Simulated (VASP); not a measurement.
Energy against volume of Mg₂Ge (antifluorite). Level of theory: PBE GGA with D3 dispersion (Becke-Johnson damping), VASP's PBE PAW potentials (set 64) (plane waves; VASP). Run with 520 eV cut-off, 6×6×6 Γ-centred mesh, Gaussian smearing of 0.050 eV, potentials Mg Ge_d.

```
V (Å³/atom)  E (eV/atom)
-----------  -----------
20.372          -3.07600
21.002          -3.07955
21.632          -3.07652
22.262          -3.06783
```

Problem. Fit these four points and predict the energy of the run at 19.742 Å³/atom.

Solution. A cubic in V^(−2/3), the third-order Birch-Murnaghan form, passes through the four points with V0 = 21.01 Å³/atom and B0 = 56 GPa, and gives -3.0648 eV/atom there. The run gave -3.0648 eV/atom, +0.0 meV/atom from the fit; all five points give B0 = 56 GPa.

The compound is Mg2Ge in the antifluorite structure. It was relaxed first.
